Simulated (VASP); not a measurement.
OSZICAR of a VASP run on La₃₆O₅₃:

### OSZICAR
```
       N       E                     dE             d eps       ncg     rms          rms(c)
DAV:   1    -0.878262654985E+03   -0.87826E+03   -0.51578E+01  2832   0.269E+01    0.433E+00
DAV:   2    -0.878118425808E+03    0.14423E+00   -0.30004E+00  2968   0.551E+00    0.277E+00
DAV:   3    -0.877832817120E+03    0.28561E+00   -0.15034E+00  3032   0.315E+00    0.185E+00
DAV:   4    -0.877851889364E+03   -0.19072E-01   -0.30454E-01  3200   0.134E+00    0.133E+00
DAV:   5    -0.877839817666E+03    0.12072E-01   -0.64325E-02  3312   0.690E-01    0.621E-01
DAV:   6    -0.877839828520E+03   -0.10854E-04   -0.16839E-02  3248   0.327E-01    0.345E-01
DAV:   7    -0.877839434348E+03    0.39417E-03   -0.40764E-03  3408   0.195E-01    0.236E-01
DAV:   8    -0.877839410622E+03    0.23727E-04   -0.14898E-03  3424   0.108E-01    0.159E-01
DAV:   9    -0.877839417841E+03   -0.72189E-05   -0.38143E-04  3096   0.650E-02    0.100E-01
DAV:  10    -0.877839427675E+03   -0.98348E-05   -0.92628E-05  1952   0.338E-02
   1 F= -.87783943E+03 E0= -.87783943E+03  d E =-.276602E-14  mag=     1.0000
```

Problem. Which electronic solver shows in the log?

Solution. It is blocked Davidson (ALGO = Normal, or the opening steps of other solvers). The INCAR had ALGO = Normal.

Problem. How was spin treated?

Solution. Collinear spin (ISPIN = 2): the summary line carries one mag value, 1.00 μB in the cell.

Problem. Can the final energy be trusted as converged?

Solution. Self-consistency was reached. It stopped with EDIFF = 1E-5, NELM = 50 (HSE06 screened hybrid, plane waves, VASP's PBE PAW potentials (set 64)).  The cell is charged, with a uniform compensating background. The supercell is sampled at Γ alone, which is coarse: total energies, pressure and levels can be off, energies of defects by several tenths of an eV. The run has a spin-polarised start.

The cell is a supercell with a defect, built from a database entry that may be metastable or hypothetical: vac_O2, charge +1. The cell's shape comes from a PBE relaxation. The total moment is imposed (NUPDOWN), so this need not be the lowest spin state.
